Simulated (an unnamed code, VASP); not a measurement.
# Cross-check of HfZnO3 between VASP and the unnamed code

One calculation is typed for both programs; each brings its own data sets. How far apart do they land? The cell is generated by rule, not measured, and may not be a known phase. The cell is taken from a series of runs on this material, whose earlier steps may have relaxed, scaled, displaced or heated it; both programs get it as it stands.

Method: plane waves, with VASP 6.6.1 beside it; PBEsol, in the unnamed code.

The structure was built from a prototype and need not be the compound's stable phase.

**1. Set-up**

It takes space group Pmc2_1 (No. 26, orthorhombic). Conventional cell: a = 3.512 Å, b = 6.930 Å, c = 5.264 Å, α = 90.00°, β = 90.00°, γ = 90.00°. Nearest to Zn lie 4 O at 1.96 to 2.21 Å. Hf has 5 O at 1.92 to 2.10 Å nearest. Nearest to O lie 2 Zn at 1.96 Å and 1 Hf at 2.10 Å. Nearest to O lie 2 Hf at 1.92 to 1.99 Å. Nearest to O lie 2 Hf at 2.04 Å and 2 Zn at 2.06 to 2.21 Å. Farther neighbours and most contacts between anions are not listed.

As a file:

```cif
data_structure
_symmetry_space_group_name_H-M 'P 1'
_symmetry_Int_Tables_number 1
_cell_length_a 3.5117
_cell_length_b 6.9298
_cell_length_c 5.2642
_cell_angle_alpha 90.000
_cell_angle_beta 90.000
_cell_angle_gamma 90.000
_cell_volume 128.11
loop_
_atom_site_label
_atom_site_type_symbol
_atom_site_fract_x
_atom_site_fract_y
_atom_site_fract_z
_atom_site_occupancy
Zn1 Zn 0.00000 0.86973 0.49583 1
Zn2 Zn 0.00000 0.13027 0.99583 1
Hf3 Hf 0.50000 0.30173 0.49893 1
Hf4 Hf 0.50000 0.69827 0.99893 1
O5 O 0.50000 0.85852 0.65970 1
O6 O 0.50000 0.54093 0.31623 1
O7 O 0.50000 0.45907 0.81623 1
O8 O 0.50000 0.14148 0.15970 1
O9 O 0.00000 0.17737 0.60997 1
O10 O 0.00000 0.82263 0.10997 1
```

**2. The unnamed code: single point, PBEsol, pair 1**

The unnamed code runs on its PAW soft_1 files.

A single point takes one fixed geometry, so differences don't come from the geometry; what else differs is listed under the comparison.

Input file input.yaml:

```yaml
crystal:
  lattice:
    - [3.5117176667, 0.0, 0.0]
    - [0.0, 6.9297840549, 0.0]
    - [0.0, 0.0, 5.2642289147]
  atoms:
    - { symbol: Zn, position: [0.0, 0.8697306001, 0.4958309722] }
    - { symbol: Zn, position: [0.0, 0.1302693999, 0.9958309722] }
    - { symbol: Hf, position: [0.5, 0.3017348898, 0.4989344236] }
    - { symbol: Hf, position: [0.5, 0.6982651102, 0.9989344236] }
    - { symbol: O, position: [0.5, 0.858522866, 0.6596987008] }
    - { symbol: O, position: [0.5, 0.5409324831, 0.3162264464] }
    - { symbol: O, position: [0.5, 0.4590675169, 0.8162264464] }
    - { symbol: O, position: [0.5, 0.141477134, 0.1596987008] }
    - { symbol: O, position: [0.0, 0.1773674282, 0.6099655378] }
    - { symbol: O, position: [0.0, 0.8226325718, 0.1099655378] }
kpoints:
  mp_grid: { grid: [6, 4, 4] }
hamiltonian:
  xc: pbesol
  pseudopotentials: { kind: paw, paw: { folder: soft_1 }, xc_functional: pbe }
scf:
  occupations: { method: gaussian, width: 0.02 }
output:
  forces: true
  stress: true
  eigenvalues: true
```

Started as:

```bash
dft run input.yaml --threads 8 --pin off --max-ram 16384MiB --backend cpu --events-out ev --progress --plain --runs-dir out
```

Numbers of over 12 decimals in the logs are rounded to 6 here.

The program printed:

```text
Engine: dft, aarch64-unknown-linux-gnu
Pseudopotentials: kind: paw
Pseudopotential: Zn, paw, valence charge 12, recommended cutoff 420 eV (normal), soft_1/Zn.paw
Pseudopotential: Hf, paw, valence charge 26, recommended cutoff 420 eV (normal), soft_1/Hf.paw
Pseudopotential: O, paw, valence charge 6, recommended cutoff 420 eV (normal), soft_1/O.paw
Functional definition: PBEsol
  exchange = pbesol_x
  correlation = pbesol_c
Crystal: 10 atoms, lattice volume = 128.107 Å³
Basis set: ecut = 420 eV, 2517 PW (Γ), exchange–correlation on 48×96×72 points (8 copies of the dense FFT grid, shifted against one another)
Bands: 68, of which v1, the nominal top of the filled ones, is band 56 counted from 1 (55 counted from 0)
Symmetry: 4 space group operations
Space group: Pmc21 (ITA 26), of the structure as read, at distance tolerance 5.0e-5 Å
k-points: 36 of 96 (time reversal used)
Non-local potential: Zn, projectors of the file, l = 0: 2, l = 1: 2, l = 2: 3, l = 3: 1
Non-local potential: Hf, projectors of the file, l = 0: 3, l = 1: 2, l = 2: 2, l = 3: 3
Non-local potential: O, projectors of the file, l = 0: 2, l = 1: 2, l = 2: 1
PAW form: soft (Blöchl's): semilocal exchange-correlation on the pseudo side does not see the compensation charge
PAW frozen core: Zn, regenerated for the run's functional, and the local potential with it (the file was generated under x = pbe(κ = 0.804, μ = 0.219515), c = pbe(β = 0.066725))
PAW frozen core: Hf, regenerated for the run's functional, and the local potential with it (the file was generated under x = pbe(κ = 0.804, μ = 0.219515), c = pbe(β = 0.066725))
PAW frozen core: O, regenerated for the run's functional, and the local potential with it (the file was generated under x = pbe(κ = 0.804, μ = 0.219515), c = pbe(β = 0.066725))
PAW one-centre angular grid: Zn, 590 points (default); XC on 64 Gauss nodes
PAW one-centre angular grid: Hf, 590 points (default); XC on 64 Gauss nodes
PAW one-centre angular grid: O, 110 points (default); XC on 64 Gauss nodes
Initial density: superposition of atomic densities (chi_scale 0.1, normalization cell, long waves kept (reshape's long-wave potential 0.08 eV rms))
Initial wavefunctions: pseudopotential atomic-orbital guess
Functional: x = pbesol(κ = 0.804, μ = 0.123457), c = pbesol(β = 0.046)
SCF iter   1: F=—  HF=-41138.757701 eV  |F-HF|=—  |Δ(HF+E_count)|=         —  Δρ=1.06e-1  dr2=1.80e1  ethr=3.10e-3  ⟨swp⟩=5.9  Hψ=8662  notcnv=0  defer=13
preconditioner: auto → Resta (q_TF=auto, 2.668 Å⁻¹)  ε∞=5.2  [insulator: Δε(μ)=2.141 eV  Ē_g=16.717 eV  σ=0.020 eV  W_gap=1.00  n_scr=42 (ndim 8)  ℏωp=34.1 eV  f_vac=0.020  D(μ)=0.00/eV (n_scr^D=0)  ε∞_Penn≈5.2]
SCF iter   2: F=—  HF=-41134.699779 eV  |F-HF|=—  |Δ(HF+E_count)|=    4.06e0  Δρ=4.39e-2  dr2=3.11e0  ethr=3.10e-3  ⟨swp⟩=3.0  Hψ=5329  notcnv=0  defer=196
SCF iter   3: F=—  HF=-41133.704849 eV  |F-HF|=—  |Δ(HF+E_count)|=   9.95e-1  Δρ=2.46e-2  dr2=9.36e-1  ethr=2.78e-3  ⟨swp⟩=2.0  Hψ=4430  notcnv=0  defer=108
automatic band count: iteration 3 solves 65 bands in place of 68: the levels show a gap, and the empty bands left out lie too high to hold charge; the band table lists the bands solved (type scf.n_extra_bands for more)
SCF iter   4: F=—  HF=-41133.458766 eV  |F-HF|=—  |Δ(HF+E_count)|=   2.46e-1  Δρ=8.79e-3  dr2=7.42e-2  ethr=8.36e-4  ⟨swp⟩=3.1  Hψ=4672  notcnv=0  defer=108
SCF iter   5: F=—  HF=-41133.490580 eV  |F-HF|=—  |Δ(HF+E_count)|=   3.18e-2  Δρ=5.19e-3  dr2=3.28e-2  ethr=6.63e-5  ⟨swp⟩=3.2  Hψ=4713  notcnv=0  defer=112
SCF iter   6: F=—  HF=-41133.475598 eV  |F-HF|=—  |Δ(HF+E_count)|=   1.50e-2  Δρ=1.37e-3  dr2=2.81e-3  ethr=2.93e-5  ⟨swp⟩=2.2  Hψ=4543  notcnv=0  defer=104
SCF iter   7: F=—  HF=-41133.476166 eV  |F-HF|=—  |Δ(HF+E_count)|=   5.69e-4  Δρ=6.63e-4  dr2=6.05e-4  ethr=2.51e-6  ⟨swp⟩=2.0  Hψ=4472  notcnv=0  defer=104
SCF iter   8: F=—  HF=-41133.476473 eV  |F-HF|=—  |Δ(HF+E_count)|=   3.07e-4  Δρ=6.12e-4  dr2=4.44e-4  ethr=5.40e-7  ⟨swp⟩=2.0  Hψ=4252  notcnv=0  defer=104
SCF iter   9: F=—  HF=-41133.476455 eV  |F-HF|=—  |Δ(HF+E_count)|=   1.77e-5  Δρ=1.06e-4  dr2=1.23e-5  ethr=3.96e-7  ⟨swp⟩=2.0  Hψ=3836  notcnv=0  defer=104
SCF iter  10: F=—  HF=-41133.476354 eV  |F-HF|=—  |Δ(HF+E_count)|=   1.01e-4  Δρ=1.04e-4  dr2=8.29e-6  ethr=1.10e-8  ⟨swp⟩=2.0  Hψ=4266  notcnv=0  defer=104
SCF iter  11: F=—  HF=-41133.476350 eV  |F-HF|=—  |Δ(HF+E_count)|=   4.28e-6  Δρ=2.61e-5  dr2=8.72e-7  ethr=7.41e-9  ⟨swp⟩=2.0  Hψ=4252  notcnv=0  defer=104
SCF iter  12: F=-41133.476350 eV  HF=-41133.476350 eV  |F-HF|=2.67e-8  |Δ(HF+E_count)|=   2.24e-7  Δρ=7.91e-6  dr2=9.75e-8  ethr=8.93e-11  ⟨swp⟩=10.4  Hψ=12590  notcnv=0
SCF 1 converged in 12 iterations: F = -41133.476350 eV  dr2 = 9.75e-8
  greatest PAW one-centre occupation: 0.998 electrons in one spin orbital (limit 2), on the Hf atom at site 3 (counted from 0), in its partial waves of l = 3
SCF converged after 12 iterations
Free energy (F): -41133.476350 eV
Harris-Foulkes:  -41133.476350 eV  (|F-HF|=2.67e-8)
Internal energy: -41133.476350 eV  (E = F + TS)
E sigma→0 (E₀):  -41133.476350 eV
Fermi energy:    10.202000 eV
--- Per-component energies (eV) ---
  E_band       = -242.436777
  E_kinetic    = 2113.982332
  E_local      = -20841.637548  (includes V_loc(G=0)·N_el)
  E_nonlocal   = 2109.576239
  E_hartree    = 9384.821896
  E_xc         = -1105.192496
  E_vxc        = -1151.441909  (∫ρ·V_xc dr)
  E_paw        = -19825.746070  (= ΣΔE_a)
  E_vpaw       = -1242.559449  (= ΣTr[D̂ρ^β])
  E_aug_tail   = 0.004361  (compensation charges beyond the density's cutoff)
  E_ewald      = -12973.593615
  E_core_change = 4.308551  (= ΣΔE_core)
  E_smearing   = -0.000000  (= −TS)
  E_closure    = 0.000000  (closes the sum)
  Σ components = -41133.476350   (vs F -41133.476350, Δ=0.00e0)
--- Forces (eV/Å), atoms counted from 1 ---
  atom   1  Zn    -0.00000000    -0.00054921     0.00049414
  atom   2  Zn    -0.00000000     0.00054921     0.00049414
  atom   3  Hf     0.00000000     0.00056284    -0.00010851
  atom   4  Hf     0.00000000    -0.00056284    -0.00010851
  atom   5  O      0.00000000     0.00045765     0.00038320
  atom   6  O      0.00000000     0.00035073    -0.00055185
  atom   7  O      0.00000000    -0.00035073    -0.00055185
  atom   8  O      0.00000000    -0.00045765     0.00038320
  atom   9  O     -0.00000000    -0.00048939    -0.00023481
  atom  10  O     -0.00000000     0.00048939    -0.00023481
  max |Σ_I F_I| component: 3.57e-5 eV/Å
--- Stress (GPa, compression-positive) ---
       -0.001686       0.000000       0.000000
        0.000000      -0.000554       0.000000
        0.000000       0.000000      -0.004631
  P = ⅓ Tr σ = -0.0023 GPa (-0.023 kbar)
--- Band table (eV; the first three rows and the last of 36) ---
  k-point 0: bands = [... 52 lower, 8.3257, 8.3742, 8.6848, 9.3182, 11.0572, 13.4953, 14.3634, 14.3727, ... 5 higher]
  k-point 1: bands = [... 52 lower, 8.2411, 8.3172, 8.5322, 8.7764, 11.6707, 13.6727, 14.5220, 14.6381, ... 5 higher]
  k-point 2: bands = [... 52 lower, 8.2787, 8.2787, 8.5089, 8.5089, 12.8455, 12.8455, 14.7177, 14.7177, ... 5 higher]
  k-point 35: bands = [... 52 lower, 7.7140, 7.7140, 8.5734, 8.5734, 13.6257, 13.6257, 14.3408, 14.3408, ... 5 higher]
```

It took 4.9 s on 8 threads of Arm Neoverse V2, shared host; peak memory 0.73 GiB.

In the SCF lines HF is the Harris–Foulkes energy and dr2 the Hartree energy of the density residual, in eV; the loop may stop once dr2 is under the threshold and the program's other checks hold. Hψ counts applications of the Hamiltonian.

The run ends at a pressure of 0.00 GPa, with forces up to 7.4e-4 eV/Å.

**3. VASP: single point, PBEsol, pair 1**

The same cell, functional, mesh and smearing now go to VASP, with its own data sets.

Lines of VASP's logs that name or quote its potential files are left out.

Input file INCAR:

```
SYSTEM = HfZnO3
PREC = Accurate
ENCUT = 600
EDIFF = 1E-06
NELM = 120
ISMEAR = 0
SIGMA = 0.02
LREAL = .FALSE.
ALGO = Normal
GGA = PS
NBANDS = 50
LASPH = .TRUE.
LORBIT = 11
LWAVE = .FALSE.
LCHARG = .FALSE.
ISIF = 2
GGA_COMPAT = .FALSE.
EFERMI = MIDGAP
KPAR = 2
```

Input file POSCAR:

```
HfZnO3
1.0
    3.5117176667      0.0000000000      0.0000000000
    0.0000000000      6.9297840549      0.0000000000
    0.0000000000      0.0000000000      5.2642289147
Zn Hf O
2 2 6
Direct
    0.0000000000      0.8697306001      0.4958309722
    0.0000000000      0.1302693999      0.9958309722
    0.5000000000      0.3017348898      0.4989344236
    0.5000000000      0.6982651102      0.9989344236
    0.5000000000      0.8585228660      0.6596987008
    0.5000000000      0.5409324831      0.3162264464
    0.5000000000      0.4590675169      0.8162264464
    0.5000000000      0.1414771340      0.1596987008
    0.0000000000      0.1773674282      0.6099655378
    0.0000000000      0.8226325718      0.1099655378
```

Input file KPOINTS:

```
Automatic mesh
0
Gamma
6 4 4
0 0 0
```

PAW data sets: Zn, Hf_pv and O (PBE family, release 64).

Started as:

```bash
mpirun -np 2 vasp_std
```

The program printed:

```text
[banner, memory and clock lines left out]
running    2 mpi-ranks, on    1 nodes
 distrk:  each k-point on    1 cores,    2 groups
 distr:  one band on    1 cores,    1 groups

 POSCAR found type information on POSCAR ZnHfO
 POSCAR found :  3 types and      10 ions
|                                                                             |
|               ----> ADVICE to this user running VASP <----                  |
|                                                                             |
|     You enforced a specific xc type in the INCAR file but a different       |
|     [... a line on the potential file left out ...]
|     I HOPE YOU KNOW WHAT YOU ARE DOING!                                     |
|                                                                             |

 LDA part: xc-table for (Slater+PW92), standard interpolation
 POSCAR, INCAR and KPOINTS ok, starting setup
 FFT: planning ... GRIDC
 FFT: planning ... GRID_SOFT
 FFT: planning ... GRID
 WAVECAR not read
 entering main loop
       N       E                     dE             d eps       ncg     rms          rms(c)
DAV:   1     0.940584711559E+03    0.94058E+03   -0.42711E+04  3600   0.210E+03
DAV:   2     0.502658294240E+02   -0.89032E+03   -0.83662E+03  3848   0.544E+02
DAV:   3    -0.870503090306E+02   -0.13732E+03   -0.13269E+03  4094   0.196E+02
DAV:   4    -0.937170939349E+02   -0.66668E+01   -0.66144E+01  4288   0.451E+01
DAV:   5    -0.938519602501E+02   -0.13487E+00   -0.13450E+00  4214   0.662E+00    0.909E+01
DAV:   6    -0.799578698168E+02    0.13894E+02   -0.58036E+01  5504   0.801E+01    0.717E+01
DAV:   7    -0.802751221383E+02   -0.31725E+00   -0.99581E+00  4388   0.196E+01    0.297E+01
DAV:   8    -0.802318073999E+02    0.43315E-01   -0.14315E+00  4650   0.920E+00    0.327E+00
DAV:   9    -0.801610138851E+02    0.70794E-01   -0.33429E-01  5032   0.432E+00    0.130E+00
DAV:  10    -0.801638708825E+02   -0.28570E-02   -0.72948E-02  4256   0.133E+00    0.914E-01
DAV:  11    -0.801641675643E+02   -0.29668E-03   -0.40660E-03  4762   0.612E-01    0.233E-01
DAV:  12    -0.801642246904E+02   -0.57126E-04   -0.14829E-03  4314   0.233E-01    0.113E-01
DAV:  13    -0.801641997662E+02    0.24924E-04   -0.23871E-04  4172   0.810E-02    0.627E-02
DAV:  14    -0.801642027785E+02   -0.30123E-05   -0.39998E-05  4808   0.327E-02    0.290E-02
DAV:  15    -0.801642056536E+02   -0.28750E-05   -0.81219E-06  4332   0.186E-02    0.112E-02
DAV:  16    -0.801642057010E+02   -0.47462E-07   -0.11979E-06  2364   0.119E-02
   1 F= -.80164206E+02 E0= -.80164206E+02  d E =0.000000E+00
```

Hardware: 2 MPI ranks of Intel Xeon Platinum 8488C (Sapphire Rapids), shared host.

Parts of OUTCAR (step 3):

```text
ion  position               nearest neighbor table
   1  0.000  0.870  0.496-   5 1.96   5 1.96  10 2.06   9 2.21   4 3.37   4 3.37   4 3.39   4 3.39

  LATTYP: Found a simple orthorhombic cell.
 ALAT       =     3.5117176667
 B/A-ratio  =     1.4990467385
 C/A-ratio  =     1.9733317745

 Subroutine GETGRP returns: Found  4 space group operations
 (whereof  2 operations were pure point group operations)

The static configuration has the point symmetry C_1h.
 The point group associated with its full space group is C_2v.

 Found     36 irreducible k-points:

   k-points           NKPTS =     36   k-points in BZ     NKDIM =     36   number of bands    NBANDS=     50

   dimension x,y,z NGX =    28 NGY =   56 NGZ =   42
   dimension x,y,z NGXF=    56 NGYF=  112 NGZF=   84

   ENCUT  =  600.0 eV  44.10 Ry    6.64 a.u.   7.01 13.84 10.51*2*pi/ulx,y,z

   NELECT =      80.0000    total number of electrons

 k-points in reciprocal lattice and weights: Automatic mesh
   0.00000000  0.00000000  0.00000000       0.010
   0.16666667  0.00000000  0.00000000       0.021
   0.33333333  0.00000000  0.00000000       0.021
   0.50000000  0.00000000  0.00000000       0.010
   0.00000000  0.25000000  0.00000000       0.021
   0.16666667  0.25000000  0.00000000       0.042
   0.33333333  0.25000000  0.00000000       0.042
   0.50000000  0.25000000  0.00000000       0.021
   0.00000000  0.50000000  0.00000000       0.010
[...]
0.33333333  0.50000000  0.50000000       0.021
   0.50000000  0.50000000  0.50000000       0.010

 average (electrostatic) potential at core
       1 -35.5929       2 -35.5929       3 -38.7701       4 -38.7701       5 -71.9956
       6 -71.5565       7 -71.5565       8 -71.9956       9 -73.0137      10 -73.0137

 E-fermi :   2.6315

 k-point     1 :       0.0000    0.0000    0.0000
  band No.  band energies     occupation
    ...
     36       0.5607      2.00000
     37       0.7344      2.00000
     38       0.7919      2.00000
     39       1.1103      2.00000
     40       1.7478      2.00000
     41       3.4840      0.00000
     42       5.9236      0.00000
     43       6.7770      0.00000
     44       6.7973      0.00000
     45       7.1762      0.00000
    ...

 k-point     2 :       0.1667    0.0000    0.0000
  band No.  band energies     occupation
    ...
     36       0.2854      2.00000
     37       0.7058      2.00000
     38       0.7929      2.00000
     39       1.1430      2.00000
     40       1.7562      2.00000
     41       4.4908      0.00000
     42       6.2268      0.00000
     43       6.6127      0.00000
     44       6.8017      0.00000
     45       6.8113      0.00000
    ...

 k-point     3 :       0.3333    0.0000    0.0000
  band No.  band energies     occupation
    ...
     36       0.1644      2.00000
     37       0.4739      2.00000
     38       0.6312      2.00000
     39       1.1874      2.00000
     40       1.7717      2.00000
     41       6.1302      0.00000
     42       6.3076      0.00000
     43       6.3114      0.00000
     44       6.4645      0.00000
     45       6.5371      0.00000
    ...

  Total       -0.5276802     -1.0420948     -1.0306391      0.0000000      0.0000000      0.0000000
  in kB       -6.5994433    -13.0329808    -12.8897092      0.0000000      0.0000000      0.0000000
  external PRESSURE =     -10.8407111 kB  Pullay stress =       0.0000000 kB

  energy-cutoff  :      600.00
  volume of cell :      128.11
      direct lattice vectors                 reciprocal lattice vectors
     3.511717667  0.000000000  0.000000000     0.284760933  0.000000000  0.000000000
     0.000000000  6.929784055  0.000000000     0.000000000  0.144304641  0.000000000
     0.000000000  0.000000000  5.264228915     0.000000000  0.000000000  0.189961344

 POSITION                                       TOTAL-FORCE (eV/Angst)
 -----------------------------------------------------------------------------------
      0.00000      6.02705      2.61017         0.000000     -0.015061     -0.021973
      0.00000      0.90274      5.24228         0.000000      0.015061     -0.021973
      1.75586      2.09096      2.62651         0.000000      0.010356      0.030423
      1.75586      4.83883      5.25862         0.000000     -0.010356      0.030423
      1.75586      5.94938      3.47280         0.000000     -0.065027      0.157596
      1.75586      3.74855      1.66469         0.000000     -0.014994     -0.070985
      1.75586      3.18124      4.29680         0.000000      0.014994     -0.070985
      1.75586      0.98041      0.84069         0.000000      0.065027      0.157596
      0.00000      1.22912      3.21100         0.000000      0.119755     -0.095062
      0.00000      5.70067      0.57888         0.000000     -0.119755     -0.095062
 -----------------------------------------------------------------------------------
    total drift:                                0.000000      0.000000      0.001675

  FREE ENERGIE OF THE ION-ELECTRON SYSTEM (eV)
  ---------------------------------------------------
  free  energy   TOTEN  =       -80.1642057010 eV

  energy  without entropy=      -80.1642057010  energy(sigma->0) =      -80.16420570

 total charge
# of ion       s       p       d       tot
------------------------------------------
    1        0.435   0.409   9.870  10.715
    2        0.435   0.409   9.870  10.715
    3        0.357   6.696   1.681   8.734
    4        0.357   6.696   1.681   8.734
    5        1.545   3.443   0.000   4.988
    6        1.563   3.500   0.000   5.063
    7        1.563   3.500   0.000   5.063
    8        1.545   3.443   0.000   4.988
    9        1.553   3.503   0.000   5.057
   10        1.553   3.503   0.000   5.057
--------------------------------------------------
tot         10.908  35.103  23.101  69.112

[... 3 further parts left out ...]
```

The run ends at a pressure of -1.08 GPa, with forces up to 0.17 eV/Å.

**4. Comparison**

Known differences besides the potentials themselves: the data sets hold 112 valence electrons in the unnamed code (on its PAW soft_1 files) and 80 in VASP; the cutoff is 420 eV in the unnamed code and 600 eV in VASP; the unnamed code makes its cores anew for this functional, VASP keeps those of its PBE data sets. Total energies have different zeros and are not compared.

The two programs side by side:

| quantity | unnamed code | VASP | difference |
| --- | --- | --- | --- |
| pressure (GPa) | 0.00 | -1.08 | +1.08 |
| gap on the k mesh (eV) | 1.710 | 1.705 | +0.005 |

Forces (eV/Å; atoms numbered as in POSCAR):

| atom | unnamed code x, y, z | VASP x, y, z |
| --- | --- | --- |
| Zn1 | 0.000, -0.001, 0.000 | 0.000, -0.015, -0.022 |
| Zn2 | 0.000, 0.001, 0.000 | 0.000, 0.015, -0.022 |
| Hf3 | 0.000, 0.001, 0.000 | 0.000, 0.010, 0.030 |
| Hf4 | 0.000, -0.001, 0.000 | 0.000, -0.010, 0.030 |
| O5 | 0.000, 0.000, 0.000 | 0.000, -0.065, 0.158 |
| O6 | 0.000, 0.000, -0.001 | 0.000, -0.015, -0.071 |
| O7 | 0.000, 0.000, -0.001 | 0.000, 0.015, -0.071 |
| O8 | 0.000, 0.000, 0.000 | 0.000, 0.065, 0.158 |
| O9 | 0.000, 0.000, 0.000 | 0.000, 0.120, -0.095 |
| O10 | 0.000, 0.000, 0.000 | 0.000, -0.120, -0.095 |

The forces differ by 63 meV/Å r.m.s., where the r.m.s. force is 0.000 eV/Å in the unnamed code and 0.063 eV/Å in VASP: the atoms lie near their places of rest in the unnamed code, so a percentage would say little (all taken over all components). A gap on the mesh is an upper bound, since the band edges may lie between its points; neither run holds spin-orbit coupling, which can move the band edges of a compound of Hf.

(Continued in part 2 of 2.)

[Lines on the potential files, build, host, timing and source positions are cut from VASP's logs without a mark.]

[Logs are printed without paths, hosts, clocks, repeated set-up lines and the standing remarks that a program may print on its own settings, such as how far it seeks lower states.]

[Hosts, paths, dates, database ids (printed as entryN), source tags and the programs' standing remarks are cut or masked in the printed files.]

[VASP runs that did not converge can be left out without a line of their own.]
